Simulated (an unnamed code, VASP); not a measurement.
# Cross-check of C214N between VASP and the unnamed code, part 2 of 2

Wanted: the spread between two codes on one cell, functional and k mesh. The cell is taken from a series of runs on this material, whose earlier steps may have relaxed, scaled, displaced or heated it; both programs get it as it stands.

VASP 6.6.1 and the unnamed code.

So far: The starting structure; the unnamed code: single point, PBE.

## Step 3: VASP: single point, PBE

Level of this step: PBE, spin-polarised from a ferromagnetic start; plane waves and PAW (C, N) (VASP).

The same cell, functional, mesh and smearing now go to VASP, with its own data sets.

Lines of VASP's logs that name or quote its potential files are left out.

INCAR

```
SYSTEM = C214N
PREC = Accurate
ENCUT = 520
EDIFF = 1E-06
NELM = 200
ISMEAR = -1
SIGMA = 0.01
LREAL = Auto
ALGO = Normal
GGA = PE
NELECT = 862
NBANDS = 581
ISPIN = 2
MAGMOM = 0 0 0 0 0 -0 -0 -0 0 0 0 0 0 -0 -0 0 0 0 0 0 0 -0 -0 -0 0 0 0 0 0 -0 0 -0 0 0 0 0 -0 -0 -0 -0 0 0 0 0.02 0 -0 -0 -0 0 0 0 0 0 -0 -0 -0 0 0 0.02 0 0 -0 -0 -0 0 0 0 0 -0 0 -0 -0 0 0 0 0 0 0 -0 -0 0 0 0 0 -0 -0 -0 -0 0 0 0 0.02 0 -0 -0 -0 0 0 0 0 -0 -0 -0 -0 0.24 0.24 0.24 -0.01 -0.01 -0.01 0.01 0 0 0.01 -0 -0 -0 -0 0 0 0.02 0 0 -0 -0 -0 0.01 0 0.01 0 -0 -0 -0 -0 0.02 0 0 0 0 0 -0 -0 0 0 0 0 0 -0 -0 -0 0 0.02 0 0 0 -0 -0 -0 0 0 0 0 -0 -0 0 -0 0 0.02 0 0 0 -0 -0 -0 0.01 0.01 0 0 -0 -0 -0 -0 0.02 0 0 0 0 -0 0 -0 0 0 0 0 -0 -0 -0 0 0.02 0 0 0 0 -0 -0 0 0 0 0 0 -0 -0 -0 -0 -0
LORBIT = 11
LWAVE = .FALSE.
LCHARG = .FALSE.
ISIF = 2
NUPDOWN = 2
LASPH = .TRUE.
GGA_COMPAT = .FALSE.
```

POSCAR

```
C214N
1.0
   10.7146870783      0.0000000000      0.0000000000
    0.0000000000     10.7146870783      0.0000000000
    0.0000000000      0.0000000000     10.7146870783
C N
214 1
Direct
    0.0001330736      0.0001254027      0.0000103928
    0.0000000977      0.1667272648      0.1666122549
[... 9 atom lines left out ...]
    0.1664099942      0.1664023233      0.3330513978
[... 3 atom lines left out ...]
    0.2512762827      0.2512686118      0.4143444513
[... 10 atom lines left out ...]
    0.1664099942      0.3331664077      0.1662873134
[... 3 atom lines left out ...]
    0.2512762827      0.4144594611      0.2511536019
[... 3 atom lines left out ...]
    0.1680432080      0.3345175479      0.4991025218
    0.1680432080      0.4992175317      0.3344025380
    0.0838186661      0.4168572315      0.4167422216
[... 1 atom line left out ...]
    0.2506388120      0.4184800101      0.5829011863
    0.2506388120      0.5830161962      0.4183650002
[... 3 atom lines left out ...]
    0.1654608187      0.4999117465      0.6678904283
[... 14 atom lines left out ...]
    0.1654608187      0.6680054382      0.4997967366
[... 14 atom lines left out ...]
    0.3331740786      0.1664023233      0.1662873134
[... 3 atom lines left out ...]
    0.4144671320      0.2512686118      0.2511536019
[... 3 atom lines left out ...]
    0.3345252187      0.1680355371      0.4991025218
[... 1 atom line left out ...]
    0.4992252025      0.1680355371      0.3344025380
    0.4168649024      0.0838109952      0.4167422216
    0.4184876810      0.2506311411      0.5829011863
[... 1 atom line left out ...]
    0.5830238671      0.2506311411      0.4183650002
[... 3 atom lines left out ...]
    0.4999194173      0.1654531478      0.6678904283
[... 5 atom lines left out ...]
    0.3345252187      0.4992175317      0.1679205272
    0.4992252025      0.3345175479      0.1679205272
[... 1 atom line left out ...]
    0.4168649024      0.4168572315      0.0836959853
    0.4184876810      0.5830161962      0.2505161312
    0.5830238671      0.4184800101      0.2505161312
[... 1 atom line left out ...]
    0.3243910264      0.5081779424      0.5080629325
    0.5081856133      0.3243833555      0.5080629325
    0.5081856133      0.5081779424      0.3242683456
    0.4156947620      0.5825581380      0.5824431281
    0.5825658089      0.4156870911      0.5824431281
    0.5825658089      0.5825581380      0.4155720813
    0.3340458177      0.3340381468      0.6658695302
[... 2 atom lines left out ...]
    0.4995747164      0.4995670455      0.6658226725
    0.4168200432      0.4168123723      0.7495072068
[... 5 atom lines left out ...]
    0.4999194173      0.6680054382      0.1653381379
[... 5 atom lines left out ...]
    0.3340458177      0.6659845401      0.3339231369
[... 1 atom line left out ...]
    0.4995747164      0.6659376824      0.4994520356
[... 1 atom line left out ...]
    0.4168200432      0.7496222167      0.4166973624
[... 3 atom lines left out ...]
    0.3335729648      0.6676792059      0.6675641960
[... 16 atom lines left out ...]
    0.6680131091      0.1654531478      0.4997967366
[... 22 atom lines left out ...]
    0.6659922109      0.3340381468      0.3339231369
    0.6659453533      0.4995670455      0.4994520356
[... 2 atom lines left out ...]
    0.7496298876      0.4168123723      0.4166973624
[... 3 atom lines left out ...]
    0.6676868768      0.3335652939      0.6675641960
[... 15 atom lines left out ...]
    0.6676868768      0.6676792059      0.3334502840
[... 15 atom lines left out ...]
    0.3286605452      0.3286528743      0.3285378644
```

KPOINTS

```
Automatic mesh
0
Gamma
1 1 1
0 0 0
```

The projector-augmented-wave data sets are C and N (PBE family, release 64).

On the command line:

```sh
$ export OMP_NUM_THREADS=3
$ mpirun -np 1 vasp_gam
```

Numbers of over 12 decimals in the logs are rounded to 6 here.

Log:

```text
[banner, memory and clock lines left out]
running    1 mpi-ranks, on    1 nodes
[...]
Offloading initialized ...    1 GPUs detected
[...]
LDA part: xc-table for (Slater+PW92), standard interpolation
 POSCAR, INCAR and KPOINTS ok, starting setup
[...]
entering main loop
       N       E                     dE             d eps       ncg     rms          rms(c)
DAV:   1     0.618310605135E+04    0.61831E+04   -0.52521E+05  2324   0.155E+03
DAV:   2    -0.140735584536E+04   -0.75905E+04   -0.71125E+04  3062   0.353E+02
DAV:   3    -0.199024790651E+04   -0.58289E+03   -0.57631E+03  2928   0.930E+01
DAV:   4    -0.200395865617E+04   -0.13711E+02   -0.13645E+02  2904   0.156E+01
DAV:   5    -0.200432519833E+04   -0.36654E+00   -0.36584E+00  2920   0.237E+00BRMIX: very serious problems
 the old and the new charge density differ
 old charge density:   861.00000 new  862.00000
    0.578E+01
DAV:   6    -0.195217347956E+04    0.52152E+02   -0.38733E+01  2776   0.781E+00    0.343E+01
DAV:   7    -0.193493196677E+04    0.17242E+02   -0.46824E+01  2680   0.860E+00    0.809E+00
DAV:   8    -0.193522701038E+04   -0.29504E+00   -0.21011E+00  2896   0.189E+00    0.429E+00
DAV:   9    -0.193521998418E+04    0.70262E-02   -0.24894E-01  2864   0.842E-01    0.961E-01
[...]
DAV:  14    -0.193522014966E+04   -0.96317E-04   -0.77866E-05  2864   0.154E-02    0.167E-02
DAV:  15    -0.193522016034E+04   -0.10673E-04   -0.16501E-05  2832   0.630E-03    0.706E-03
DAV:  16    -0.193522016055E+04   -0.21484E-06   -0.23230E-06  2096   0.246E-03
   1 F= -.19352202E+04 E0= -.19352202E+04  d E =-.254249E-13  mag=     2.0000
```

From OUTCAR (step 3):

```text
 magnetization (x)
# of ion       s       p       d       tot
------------------------------------------
    1        0.000   0.000   0.000   0.000
    2        0.000  -0.000   0.000   0.000
    3        0.000  -0.000   0.000   0.000
    4        0.000  -0.000   0.000   0.000
    5       -0.000   0.000   0.000   0.000
    6       -0.000  -0.000   0.000  -0.000
[...]
213       -0.000  -0.000   0.000  -0.000
  214       -0.000  -0.000   0.000  -0.000
  215       -0.002   0.001   0.000  -0.001
--------------------------------------------------
tot          0.141   1.104   0.000   1.245
```

The run ends at a pressure of 2.89 GPa, with forces up to 1.3 eV/Å.

## Step 4: Comparison

Known differences besides the potentials themselves: VASP starts from the moments at which the unnamed code ended; the cutoff is 420 eV in the unnamed code and 520 eV in VASP (PREC = Accurate, projectors in real space); site moments are counted in spheres of each program's own size. Total energies have different zeros and are not compared.

The two programs side by side:

```
                             quantity  unnamed  VASP  difference
total moment, fixed by the input (μB)    2.00  2.00        0.00
                  moment on C105 (μB)    0.24  0.32       -0.08
                  moment on C106 (μB)    0.24  0.32       -0.08
                  moment on C107 (μB)    0.24  0.32       -0.08
```

Forces on 7 of the 215 atoms, those with the largest forces and the largest differences (eV/Å; atoms numbered as in POSCAR):

```csv
atom,"unnamed code x, y, z","VASP x, y, z"
C16,"-0.026, -0.026, -0.404","-0.027, -0.027, -0.387"
C31,"-0.026, -0.404, -0.026","-0.027, -0.387, -0.027"
C78,"-0.404, -0.026, -0.026","-0.387, -0.027, -0.027"
C105,"1.234, -0.154, -0.154","1.246, -0.168, -0.168"
C106,"-0.154, 1.234, -0.154","-0.168, 1.246, -0.168"
C107,"-0.154, -0.154, 1.234","-0.168, -0.168, 1.246"
N215,"-0.393, -0.393, -0.393","-0.395, -0.395, -0.395"
```

The forces differ by 4.2 meV/Å r.m.s., which is 4.0 % of the r.m.s. force of 0.105 eV/Å (both taken over all components). The cell carries a charge of -1 e against a uniform background, so its pressure also hangs on how the neutralising background is counted, and in a defect's cell a gap may be the spacing between its levels.

## Step 5: Summary of results

```json
{
 "r.m.s. force difference (single point, PBE)": "4.2 meV/Å"
}
```

The r.m.s. force difference is 4.2 meV/Å (single point, PBE), within the 12 meV/Å picked in this series as the mark of a large difference. Such differences can come from data sets, numerical settings and the points named under the comparisons, not from the functional's error against experiment.

[Lines on the potential files, build, host, timing and source positions are cut from VASP's logs without a mark.]

[Logs are printed without paths, hosts, clocks, repeated set-up lines and the standing remarks that a program may print on its own settings, such as how far it seeks lower states.]

[Hosts, paths, dates, database ids (printed as entryN), source tags and the programs' standing remarks are cut or masked in the printed files.]

[VASP runs that did not converge can be left out without a line of their own.]
